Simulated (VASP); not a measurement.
Output of a VASP run:

OUTCAR:
```


   1 f  =   11.250397 THz    70.688327 2PiTHz  375.272837 cm-1    46.527881 meV

   2 f  =   11.175018 THz    70.214708 2PiTHz  372.758473 cm-1    46.216140 meV

   3 f  =    8.155716 THz    51.243878 2PiTHz  272.045419 cm-1    33.729318 meV

   4 f  =    8.155716 THz    51.243873 2PiTHz  272.045393 cm-1    33.729315 meV

   5 f  =    6.698822 THz    42.089942 2PiTHz  223.448659 cm-1    27.704090 meV

   6 f  =    6.698822 THz    42.089938 2PiTHz  223.448637 cm-1    27.704088 meV

   7 f/i=    0.000248 THz     0.001556 2PiTHz    0.008262 cm-1     0.001024 meV

   8 f/i=    0.006393 THz     0.040168 2PiTHz    0.213243 cm-1     0.026439 meV

   9 f/i=    0.006393 THz     0.040168 2PiTHz    0.213243 cm-1     0.026439 meV

 ELASTIC MODULI CONTR FROM IONIC RELAXATION (kBar)
 Direction    XX          YY          ZZ          XY          YZ          ZX
 --------------------------------------------------------------------------------
 XX        -745.2970   -323.4796   -964.1150     -0.0000    472.9989      0.0000
 YY        -323.4796   -745.2973   -964.1152     -0.0000   -472.9990      0.0000
 ZZ        -964.1150   -964.1152  -1739.4051     -0.0000     -0.0000      0.0000
 XY          -0.0000     -0.0000     -0.0000   -210.9088     -0.0000    437.0755
 YZ         472.9989   -472.9990     -0.0000     -0.0000  -1060.7811      0.0000
 ZX           0.0000      0.0000      0.0000    437.0755      0.0000   -905.7709
 --------------------------------------------------------------------------------
```
(Selected blocks of OUTCAR.)

POSCAR:
```
TaS2
1
    3.3544440000     0.0000000000     0.0000000000
   -1.6772220000     2.9050340000     0.0000000000
    0.0000000000     0.0000000000     6.1161690000
Ta S
1 2
Direct
  0.0000000000   0.0000000000   0.0000000000
  0.6666670000   0.3333330000   0.7542800000
  0.3333330000   0.6666670000   0.2457200000
```

Task: Write an INCAR and KPOINTS that could have produced this output.

Result: One answer among several that fit: the input of the run itself, PBE GGA, plane waves, VASP's PBE PAW potentials (set 64).

### INCAR
```
! general
SYSTEM  =TaS2
PREC    =Accurate
ENCUT   =300
LREAL   =.False.
LASPH   =.True.

! electronic loop
EDIFF   =1E-8
NELM    =100
ALGO    =Normal
LMAXMIX =6

! smearing
ISMEAR  =-1
SIGMA   =0.136

! functional
GGA     =PE

! ions
IBRION  =8
NSW     =1
ISIF    =2

! output
LWAVE   =.False.
LCHARG  =.False.

! other
LEPSILON=.False.
```

KPOINTS:
```
Automatic
0
gamma
 9 9 5
```

POTCAR, in this order: Ta_pv S (PBE.64 set). Program: vasp_std.

At this cut-off the stress carries a Pulay error, which pulls relaxed volumes low.

The structure comes from a computed database's TaS2 entry; how it stands against other phases isn't given here. The cell was not relaxed at this level. The run is one of a series of settings (EDIFF = 1E-8, IBRION = 8, LEPSILON = .FALSE., NSW = 1 against the base run), some of them coarse on purpose. The electron count is odd and the run is not spin-polarised, which forces a metal.
